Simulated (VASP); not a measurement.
VASP runs on MnSb (NiAs type) share one base input (PBE GGA, plane waves, VASP's PBE PAW potentials (set 64)) and change the settings named in each case.

INCAR:
```
# general
SYSTEM   =  MnSb
PREC     =  Accurate
ENCUT    =  400   # plane-wave cut-off (eV)
LREAL    =  .False.   # projection in real space or not
LASPH    =  .True.

# electronic loop
EDIFF    =  1E-6
NELM     =  100   # most electronic steps
ALGO     =  Normal   # blocked Davidson
LMAXMIX  =  4

# smearing
ISMEAR   =  1   # Methfessel-Paxton
SIGMA    =  0.1   # width (eV)

# functional
GGA      =  PE   # PBE

# spin
ISPIN    =  2   # spin-polarised
MAGMOM   =  2*3.6 2*0.0

# ions
ISIF     =  2

# output
LWAVE    =  .False.
LCHARG   =  .False.
LORBIT   =  10
```

File KPOINTS:
```
kpoints
0
gamma
  8 8 5
0 0 0
```

**POSCAR**
```
MnSb
1
    2.0650000000    -3.5766850000     0.0000000000
    2.0650000000     3.5766850000     0.0000000000
    0.0000000000     0.0000000000     5.7900000000
Mn Sb
2 2
Direct
  0.0000000000   0.0000000000   0.5000000000
  0.0000000000   0.0000000000   0.0000000000
  0.3333330000   0.6666670000   0.2500000000
  0.6666670000   0.3333330000   0.7500000000
```

POTCAR, in this order: Mn_pv Sb (PBE.64 set). Program: vasp_std.

The input is changed, and against the base run the energy per atom (σ→0) rises by 0.385 eV/atom; the pressure falls by 11.20 GPa; the cell moment decreases by 4.70 μB. What was changed between the two runs?
(A) NUPDOWN = 1
(B) ISPIN = 1, the spin start removed
(C) NUPDOWN = 2
(D) NUPDOWN = 0

C, NUPDOWN = 2

The moments were started parallel, and other spin orders were not tried in this run.

The compound is MnSb in the NiAs type structure. The cell was not relaxed at this level.
